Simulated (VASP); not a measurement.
These are PBEsol GGA, VASP's PBE PAW potentials (set 64) (plane waves; VASP 6.6.1) values and carry that method's errors. Each cell was relaxed at this level.

**Question.** Which of these has an unstable (imaginary) mode at Γ?
(A) Mg3Al, Pmm2 (25)
(B) BaTiO3, P4mm (99)
(C) FePt, P4/mmm (123)
(D) SnP, I4mm (107)

**Answer.** B, BaTiO3, P4mm (99). Its optical Γ-point modes are 114i (×2), 169, 175 (×2), 288, 294 (×2), 332, 465 (×2), 527 cm⁻¹.
